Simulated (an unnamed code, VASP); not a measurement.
**GaP: VASP beside the unnamed code**

One calculation is typed for both programs; each brings its own data sets. How far apart do they land? The cell is generated by rule, not measured, and may not be a known phase. The structure shown is the end of the unnamed-code relaxation below.

Calculated with the unnamed code; plane waves, with VASP 6.6.1 beside it; LDA.

The structure was built from a prototype and need not be the compound's stable phase.

### 1. The structure

It takes space group I-4m2 (No. 119, tetragonal). Conventional cell: a = 3.974 Å, b = 3.974 Å, c = 5.173 Å, α = 90.00°, β = 90.00°, γ = 90.00°. Nearest to Ga lie 4 P at 2.37 Å. Nearest to P lie 4 Ga at 2.37 Å. Farther neighbours are not listed.

As a file:

```cif
data_structure
_symmetry_space_group_name_H-M 'I-4m2'
_symmetry_Int_Tables_number 119
_cell_length_a 3.9740
_cell_length_b 3.9740
_cell_length_c 5.1728
_cell_angle_alpha 90.000
_cell_angle_beta 90.000
_cell_angle_gamma 90.000
_cell_volume 81.69
loop_
_atom_site_label
_atom_site_type_symbol
_atom_site_symmetry_multiplicity
_atom_site_Wyckoff_symbol
_atom_site_fract_x
_atom_site_fract_y
_atom_site_fract_z
_atom_site_occupancy
Ga1 Ga 2 a 0.00000 0.00000 0.00000 1
P1 P 2 d 0.00000 0.50000 0.75000 1
```

### 2. The unnamed code: relaxation, LDA

The unnamed code runs on its default PAW (the set named soft_2) files.

This run makes the geometry at which the two programs are then compared.

Input file input.yaml:

```yaml
crystal:
  lattice:
    - [3.974, 0.0, 0.0]
    - [0.0, 3.974, 0.0]
    - [0.0, 0.0, 5.4329407122]
  atoms:
    - { symbol: Ga, position: [0.0, 0.0, 0.0] }
    - { symbol: P, position: [0.5, 0.0, 0.25] }
    - { symbol: Ga, position: [0.5, 0.5, 0.5] }
    - { symbol: P, position: [0.0, 0.5, 0.75] }
kpoints:
  mp_grid: { grid: [6, 6, 4] }
scf:
  occupations: { method: fixed }
  max_iter: 120
hamiltonian:
  xc: lda
output: {}
relax:
  f_tol: 0.01
  max_steps: 40
  cell: { fix: [a, b, angles] }
```

On the command line:

```sh
dft run input.yaml --threads 4 --pin off --max-ram 10240MiB --backend cpu --events-out ev --progress --plain --runs-dir out
```

Numbers of over 12 decimals in the logs are rounded to 6 here.

The log of the run:

```text
Engine: dft, aarch64-unknown-linux-gnu
Pseudopotentials: kind: paw
Pseudopotential: Ga, paw, valence charge 13, recommended cutoff 420 eV (normal), Ga.paw
Pseudopotential: P, paw, valence charge 5, recommended cutoff 420 eV (normal), P.paw
Functional definition: SPW92
  exchange = slater_x
  correlation = pw_c
Crystal: 4 atoms, lattice volume = 85.801 Å³
Basis set: ecut = 420 eV, 1651 PW (Γ)
Bands: 22, of which v1, the nominal top of the filled ones, is band 18 counted from 1 (17 counted from 0)
Symmetry: 16 space group operations
Space group: I-4m2 (ITA 119), of the structure as read, at distance tolerance 4.4e-5 Å
k-points: 30 of 144 (time reversal used)
Non-local potential: Ga, projectors of the file, l = 0: 2, l = 1: 2, l = 2: 3, l = 3: 1
Non-local potential: P, projectors of the file, l = 0: 2, l = 1: 2, l = 2: 2
PAW form: soft (Blöchl's): semilocal exchange-correlation on the pseudo side does not see the compensation charge
PAW frozen core: Ga, regenerated for the run's functional, and the local potential with it (the file was generated under x = pbe(κ = 0.804, μ = 0.219515), c = pbe(β = 0.066725))
PAW frozen core: P, regenerated for the run's functional, and the local potential with it (the file was generated under x = pbe(κ = 0.804, μ = 0.219515), c = pbe(β = 0.066725))
PAW one-centre angular grid: Ga, 590 points (default); XC on 64 Gauss nodes
PAW one-centre angular grid: P, 110 points (default); XC on 64 Gauss nodes
Initial density: superposition of atomic densities (neutral atoms: chi_scale 0, normalization atom), corrected by the library's trained network
Initial wavefunctions: pseudopotential atomic-orbital guess
Functional: x = slater, c = lda
SCF iter   1: F=—  HF=-8867.356049 eV  |F-HF|=—  |Δ(HF+E_count)|=         —  Δρ=6.43e-3  dr2=3.77e-2  ethr=1.77e-3  ⟨swp⟩=5.1  Hψ=2744  notcnv=0  defer=50
preconditioner: auto → Resta (q_TF=auto, 2.361 Å⁻¹)  ε∞=4.1  [insulator: Δε(μ)=0.964 eV  Ē_g=13.695 eV  n_scr=20 (ndim 8)  ℏωp=24.1 eV  f_vac=0.019  ε∞_Penn≈4.1]
SCF iter   2: F=—  HF=-8867.343965 eV  |F-HF|=—  |Δ(HF+E_count)|=   1.21e-2  Δρ=3.34e-3  dr2=7.42e-3  ethr=1.05e-4  ⟨swp⟩=2.1  Hψ=1068  notcnv=0  defer=60
SCF iter   3: F=—  HF=-8867.342503 eV  |F-HF|=—  |Δ(HF+E_count)|=   1.46e-3  Δρ=8.70e-4  dr2=5.78e-4  ethr=2.06e-5  ⟨swp⟩=2.3  Hψ=1283  notcnv=0  defer=60
SCF iter   4: F=—  HF=-8867.342140 eV  |F-HF|=—  |Δ(HF+E_count)|=   3.62e-4  Δρ=3.35e-4  dr2=1.09e-4  ethr=1.61e-6  ⟨swp⟩=2.0  Hψ=1264  notcnv=0  defer=60
SCF iter   5: F=—  HF=-8867.342145 eV  |F-HF|=—  |Δ(HF+E_count)|=   5.28e-6  Δρ=9.00e-5  dr2=1.11e-5  ethr=3.02e-7  ⟨swp⟩=2.0  Hψ=853  notcnv=0  defer=43
SCF iter   6: F=—  HF=-8867.342144 eV  |F-HF|=—  |Δ(HF+E_count)|=   1.64e-6  Δρ=1.95e-5  dr2=3.17e-7  ethr=3.07e-8  ⟨swp⟩=2.4  Hψ=1161  notcnv=0  defer=45
SCF iter   7: F=-8867.342144 eV  HF=-8867.342144 eV  |F-HF|=2.49e-9  |Δ(HF+E_count)|=   8.87e-8  Δρ=2.15e-6  dr2=3.06e-9  ethr=2.78e-10  ⟨swp⟩=5.1  Hψ=2438  notcnv=0
SCF 1 converged in 7 iterations: F = -8867.342144 eV  dr2 = 3.06e-9
  greatest PAW one-centre occupation: 0.994 electrons in one spin orbital (limit 2), on the Ga atom at site 2 (counted from 0), in its partial waves of l = 2
relax step   1: F+E_penalty+E_count = -8867.34214383 eV  Δ(F+E_penalty+E_count) = +0.000e0 eV  max|allowed force component| = 7.633e-17 eV/Å  Δτ_max = 0.0000 Å  P = -6.689 GPa  Ω = 85.801 Å³  fix = [a, b, alpha, beta, gamma]  reactions: a -7.452, b -7.452 GPa  (7 SCF iters, dr2 threshold 1.00e-7 eV, accepted)
[...]
relax step   2: F+E_penalty+E_count = -8867.40785753 eV  Δ(F+E_penalty+E_count) = -6.571e-2 eV  max|allowed force component| = 6.245e-17 eV/Å  Δτ_max = 0.0000 Å  P = -4.143 GPa  Ω = 82.386 Å³  energy of the carried Pulay correction = +8.140e-4 eV  fix = [a, b, alpha, beta, gamma]  reactions: a -5.779, b -5.779 GPa  (6 SCF iters, dr2 threshold 4.00e-7 eV, accepted)
[...]
relax step   3: F+E_penalty+E_count = -8867.40984014 eV  Δ(F+E_penalty+E_count) = -1.983e-3 eV  max|allowed force component| = 8.847e-17 eV/Å  Δτ_max = 0.0000 Å  P = -3.559 GPa  Ω = 81.692 Å³  energy of the carried Pulay correction = +9.835e-4 eV  fix = [a, b, alpha, beta, gamma]  reactions: a -5.358, b -5.358 GPa  (5 SCF iters, dr2 threshold 4.00e-7 eV, accepted)
[...]
relax step   4: F+E_penalty+E_count = -8867.40906076 eV  Δ(F+E_penalty+E_count) = +7.794e-4 eV  max|allowed force component| = 7.980e-17 eV/Å  Δτ_max = 0.0000 Å  P = -3.564 GPa  Ω = 81.692 Å³  fix = [a, b, alpha, beta, gamma]  reactions: a -5.359, b -5.359 GPa  stress off target by 2.69e-2 GPa on what of the cell is left free  SCF on the basis re-selected at this cell (its energy is not comparable with the rows above)  (6 SCF iters)
basis re-selected at this cell: Δ(F+E_penalty+E_count) = +7.794e-4 eV, ΔP = -0.005 GPa vs the last step (what re-selecting the basis moved, of the pressure what is left beyond the Pulay correction that the steps carried, after the strain that the cell walked since its last selection, with what the two solves' SCF thresholds leave and, on support functions, any second-order correction that the steps lacked; it is no measure of the basis error at this ecutwfc). The dense FFT grid was sized anew with the basis: this SCF ran on 27×27×36 points, the steps before it on 27×27×40, so part of this shift can come from that change (see relax.cell in the input reference). [rest of the remark cut]
SCF converged after 6 iterations
Free energy (F): -8867.409061 eV
Harris-Foulkes:  -8867.409061 eV  (|F-HF|=1.82e-12)
Internal energy: -8867.409061 eV  (E = F + TS)
E sigma→0 (E₀):  -8867.409061 eV
Fermi energy:    6.998788 eV
--- Per-component energies (eV) ---
  E_band       = -132.034382
  E_kinetic    = 372.561109
  E_local      = -4420.039990  (includes V_loc(G=0)·N_el)
  E_nonlocal   = 924.000672
  E_hartree    = 2037.573858
  E_xc         = -259.779549
  E_vxc        = -238.734515  (∫ρ·V_xc dr)
  E_paw        = -4906.088114  (= ΣΔE_a)
  E_vpaw       = -844.968964  (= ΣTr[D̂ρ^β])
  E_aug_tail   = -0.000266  (compensation charges beyond the density's cutoff)
  E_ewald      = -2619.328446
  E_core_change = 3.691663  (= ΣΔE_core)
  E_smearing   = -0.000000  (= −TS)
  E_closure    = 0.000000  (closes the sum)
  Σ components = -8867.409061   (vs F -8867.409061, Δ=0.00e0)
--- Forces (eV/Å), atoms counted from 1 ---
  atom   1  Ga     0.00000000     0.00000000     0.00000000
  atom   2  P     -0.00000000     0.00000000    -0.00000000
  atom   3  Ga     0.00000000     0.00000000     0.00000000
  atom   4  P     -0.00000000     0.00000000    -0.00000000
  max |Σ_I F_I| component: 9.37e-17 eV/Å
--- Stress (GPa, compression-positive) ---
       -5.359179       0.000000       0.000000
        0.000000      -5.359179      -0.000000
        0.000000      -0.000000       0.026935
  P = ⅓ Tr σ = -3.5638 GPa (-35.638 kbar)
--- Relaxed structure (3 steps of the walk, 3 accepted, 1 SCFs on fresh bases) ---
  F+E_penalty+E_count = -8867.40906076 eV   max|allowed force component| = 7.980e-17 eV/Å   (the final SCF, on the basis selected at the relaxed cell)
  cell:  # Å, volume = 81.6920 Å³
    - [3.974, 0.0, 0]
    - [0.0, 3.974, 0]
    - [0, 0, 5.172775]
  atoms:
    - { symbol: Ga, position: [0, 0, 0] }
    - { symbol: P, position: [0.500000, 0, 0.25] }
    - { symbol: Ga, position: [0.500000, 0.500000, 0.5] }
    - { symbol: P, position: [0, 0.500000, 0.75] }
```

It took 4.5 s on 4 threads of Arm Neoverse V2, shared host; peak memory 0.35 GiB.

The column dr2 measures how far the density is from self-consistency, as an energy; F and HF (Harris–Foulkes) agree once it is small.

### 3. VASP: single point, LDA

The same cell, functional (in two slightly different forms) and mesh now go to VASP, with its own data sets.

Lines of VASP's logs that name or quote its potential files are left out.

Input file INCAR:

```
SYSTEM = GaP
PREC = Accurate
ENCUT = 500
EDIFF = 1E-06
NELM = 120
ISMEAR = 0
SIGMA = 0.01
LREAL = .FALSE.
ALGO = Normal
GGA = PW92
NBANDS = 24
LORBIT = 11
LWAVE = .FALSE.
LCHARG = .FALSE.
ISIF = 2
LASPH = .TRUE.
GGA_COMPAT = .FALSE.
EFERMI = MIDGAP
```

Input file POSCAR:

```
GaP
1.0
    3.9740000000      0.0000000000      0.0000000000
    0.0000000000      3.9740000000      0.0000000000
    0.0000000000      0.0000000000      5.1727748333
Ga P
2 2
Direct
    0.0000000000      0.0000000000      0.0000000000
    0.5000000000      0.5000000000      0.5000000000
    0.5000000000      0.0000000000      0.2500000000
    0.0000000000      0.5000000000      0.7500000000
```

Input file KPOINTS:

```
Automatic mesh
0
Gamma
6 6 4
0 0 0
```

The projector-augmented-wave data sets are Ga_d and P (LDA family, release 64).

On the command line:

```sh
mpirun -np 1 vasp_std
```

The log of the run:

```text
[banner, memory and clock lines left out]
running    1 mpi-ranks, on    1 nodes
 distrk:  each k-point on    1 cores,    1 groups
 distr:  one band on    1 cores,    1 groups

 POSCAR found type information on POSCAR GaP
 POSCAR found :  2 types and       4 ions
|                                                                             |
|               ----> ADVICE to this user running VASP <----                  |
|                                                                             |
|     You enforced a specific xc type in the INCAR file but a different       |
|     [... a line on the potential file left out ...]
|     I HOPE YOU KNOW WHAT YOU ARE DOING!                                     |
|                                                                             |

 LDA part: xc-table for (Slater(with rela. corr.)+PW92), standard interpolation
 POSCAR, INCAR and KPOINTS ok, starting setup
 FFT: planning ... GRIDC
 FFT: planning ... GRID_SOFT
 FFT: planning ... GRID
 WAVECAR not read
 entering main loop
       N       E                     dE             d eps       ncg     rms          rms(c)
DAV:   1     0.225226526391E+03    0.22523E+03   -0.17396E+04  1472   0.212E+03
DAV:   2     0.265009811694E+01   -0.22258E+03   -0.21608E+03  1616   0.445E+02
DAV:   3    -0.207232191608E+02   -0.23373E+02   -0.23201E+02  1784   0.117E+02
DAV:   4    -0.213899531739E+02   -0.66673E+00   -0.66630E+00  1808   0.218E+01
DAV:   5    -0.214064640118E+02   -0.16511E-01   -0.16508E-01  1928   0.294E+00    0.603E+00
DAV:   6    -0.208677789611E+02    0.53869E+00   -0.97615E-01  2088   0.134E+01    0.363E+00
DAV:   7    -0.207807491917E+02    0.87030E-01   -0.36075E-01  1760   0.316E+00    0.145E+00
DAV:   8    -0.207729506740E+02    0.77985E-02   -0.57594E-02  1768   0.303E+00    0.188E-01
DAV:   9    -0.207722828719E+02    0.66780E-03   -0.84546E-03  1928   0.162E+00    0.571E-02
DAV:  10    -0.207722693412E+02    0.13531E-04   -0.83342E-04  1872   0.316E-01    0.260E-02
DAV:  11    -0.207722955525E+02   -0.26211E-04   -0.14551E-04  2248   0.104E-01    0.268E-02
DAV:  12    -0.207722906806E+02    0.48719E-05   -0.16986E-05  1664   0.345E-02    0.199E-02
DAV:  13    -0.207722900499E+02    0.63071E-06   -0.84714E-07  1048   0.568E-03
   1 F= -.20772290E+02 E0= -.20772290E+02  d E =0.000000E+00
```

Parts of OUTCAR (step 3):

```text
ion  position               nearest neighbor table
   1  0.000  0.000  0.000-   3 2.37   4 2.37   4 2.37   3 2.37
   2  0.500  0.500  0.500-   3 2.37   4 2.37   3 2.37   4 2.37
   3  0.500  0.000  0.250-   1 2.37   2 2.37   2 2.37   1 2.37
   4  0.000  0.500  0.750-   1 2.37   2 2.37   1 2.37   2 2.37

  LATTYP: Found a simple tetragonal cell.
 ALAT       =     3.9740000000
 C/A-ratio  =     1.3016544623

 Subroutine GETGRP returns: Found  8 space group operations
 (whereof  8 operations were pure point group operations)

The static configuration has the point symmetry D_2d.

 Found     30 irreducible k-points:

   k-points           NKPTS =     30   k-points in BZ     NKDIM =     30   number of bands    NBANDS=     24

   dimension x,y,z NGX =    30 NGY =   30 NGZ =   40
   dimension x,y,z NGXF=    60 NGYF=   60 NGZF=   80

   ENCUT  =  500.0 eV  36.75 Ry    6.06 a.u.   7.25  7.25  9.43*2*pi/ulx,y,z

   NELECT =      36.0000    total number of electrons

 k-points in reciprocal lattice and weights: Automatic mesh
   0.00000000  0.00000000  0.00000000       0.007
   0.16666667  0.00000000  0.00000000       0.028
   0.33333333  0.00000000  0.00000000       0.028
   0.50000000  0.00000000  0.00000000       0.014
   0.16666667  0.16666667  0.00000000       0.028
   0.33333333  0.16666667  0.00000000       0.056
   0.50000000  0.16666667  0.00000000       0.028
   0.33333333  0.33333333  0.00000000       0.028
   0.50000000  0.33333333  0.00000000       0.028
[...]
0.50000000  0.33333333  0.50000000       0.028
   0.50000000  0.50000000  0.50000000       0.007

 average (electrostatic) potential at core
       1 -66.6579       2 -66.6579       3 -84.7162       4 -84.7162

 E-fermi :   5.0593

 k-point     1 :       0.0000    0.0000    0.0000
  band No.  band energies     occupation
    ...
     14       1.3891      2.00000
     15       1.3891      2.00000
     16       4.2813      2.00000
     17       4.2813      2.00000
     18       4.6866      2.00000
     19       5.5981      0.00000
     20       5.6002      0.00000
     21       5.9339      0.00000
     22       8.1367      0.00000
     23       8.3238      0.00000
    ...

 k-point     2 :       0.1667    0.0000    0.0000
  band No.  band energies     occupation
    ...
     14       0.7785      2.00000
     15       1.5790      2.00000
     16       2.6507      2.00000
     17       4.0008      2.00000
     18       4.1240      2.00000
     19       5.7945      0.00000
     20       6.8942      0.00000
     21       7.1075      0.00000
     22       8.5337      0.00000
     23       8.5639      0.00000
    ...

 k-point     3 :       0.3333    0.0000    0.0000
  band No.  band energies     occupation
    ...
     14       0.5753      2.00000
     15       0.6629      2.00000
     16       2.1126      2.00000
     17       2.6084      2.00000
     18       3.6251      2.00000
     19       6.3377      0.00000
     20       7.2769      0.00000
     21       9.1562      0.00000
     22       9.3908      0.00000
     23       9.8068      0.00000
    ...

  Total       -2.8123414     -2.8123414     -0.0634070      0.0000000      0.0000000      0.0000000
  in kB      -55.1568334    -55.1568334     -1.2435655      0.0000000      0.0000000      0.0000000
  external PRESSURE =     -37.1857441 kB  Pullay stress =       0.0000000 kB

  energy-cutoff  :      500.00
  volume of cell :       81.69
      direct lattice vectors                 reciprocal lattice vectors
     3.974000000  0.000000000  0.000000000     0.251635632  0.000000000  0.000000000
     0.000000000  3.974000000  0.000000000     0.000000000  0.251635632  0.000000000
     0.000000000  0.000000000  5.172774833     0.000000000  0.000000000  0.193319839

 POSITION                                       TOTAL-FORCE (eV/Angst)
 -----------------------------------------------------------------------------------
      0.00000      0.00000      0.00000         0.000000      0.000000     -0.000000
      1.98700      1.98700      2.58639         0.000000      0.000000      0.000000
      1.98700      0.00000      1.29319        -0.000000     -0.000000     -0.000000
      0.00000      1.98700      3.87958        -0.000000     -0.000000     -0.000000
 -----------------------------------------------------------------------------------
    total drift:                                0.000000      0.000000      0.000000

  FREE ENERGIE OF THE ION-ELECTRON SYSTEM (eV)
  ---------------------------------------------------
  free  energy   TOTEN  =       -20.7722900499 eV

  energy  without entropy=      -20.7722900499  energy(sigma->0) =      -20.77229005

 total charge
# of ion       s       p       d       tot
------------------------------------------
    1        0.875   0.843  10.008  11.726
    2        0.875   0.843  10.008  11.726
    3        1.026   1.506   0.000   2.532
    4        1.026   1.506   0.000   2.532
--------------------------------------------------
tot          3.803   4.696  20.016  28.516

[... 3 further parts left out ...]
```

The run ends at a pressure of -3.72 GPa.

### 4. Differences

Known differences besides the potentials themselves: fixed occupations in the unnamed code, narrow Gaussian smearing in VASP; the cutoff is 420 eV in the unnamed code and 500 eV in VASP; VASP's log shows a relativistic correction to its local exchange, the unnamed code's none; the unnamed code's pressure holds a Pulay correction, VASP's none. Total energies have different zeros and are not compared.

Both answers:

```csv
quantity,unnamed code,VASP,difference
pressure (GPa),-3.56,-3.72,+0.15
gap on the k mesh (eV),0.740,0.746,-0.005
```

A gap on the mesh is an upper bound, since the band edges may lie between its points.

### 5. Results

```json
{
  "difference in gap on the k mesh (single point, LDA)": "-0.0054 eV"
}
```

In words: The difference in gap on the k mesh is -0.0054 eV (single point, LDA), within the 0.08 eV picked in this series as the mark of a large difference. Such differences can come from data sets, numerical settings and the points named under the comparisons, not from the functional's error against experiment.

[Lines on the potential files, build, host, timing and source positions are cut from VASP's logs without a mark.]

[Logs are printed without paths, hosts, clocks, repeated set-up lines and the standing remarks that a program may print on its own settings, such as how far it seeks lower states.]

[Hosts, paths, dates, database ids (printed as entryN), source tags and the programs' standing remarks are cut or masked in the printed files.]

[VASP runs that did not converge can be left out without a line of their own.]
